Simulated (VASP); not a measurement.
VASP runs on Al (fcc) share one base input (PBE GGA, plane waves, VASP's PBE PAW potentials (set 64)) and change the settings named in each case.

### POSCAR
```
Al
2.9210580
  0.0000000000   0.7071068086   0.7071068086
  0.7071068086   0.0000000000   0.7071068086
  0.7071068086   0.7071068086   0.0000000000
Al
1
direct
  0.0000000000   0.0000000000   0.0000000000
```

**KPOINTS**
```
Automatic mesh
0
G
  14 14 14
```

**INCAR**
```
! general
SYSTEM=Al
PREC  =Accurate
ENCUT =400   ! plane-wave cut-off (eV)
LREAL =F   ! projection in real space or not
LASPH =T   ! aspherical one-centre terms

! electronic loop
EDIFF =1E-6
NELM  =100
ALGO  =Normal

! smearing
ISMEAR=1
SIGMA =0.1   ! width (eV)

! functional
GGA   =PE   ! PBE

! ions
ISIF  =2   ! forces and stress, cell fixed

! output
LWAVE =F
LCHARG=F
```

POTCAR, in this order: Al (PBE.64 set). Program: vasp_std.

```tsv
change	electronic steps
base run	10
ALGO = Fast	10
ALGO = VeryFast	17
ALGO = All	10
ALGO = Damped	14
ALGO = Conjugate	10
```

The compound is Al in the fcc structure. The cell was not relaxed at this level.
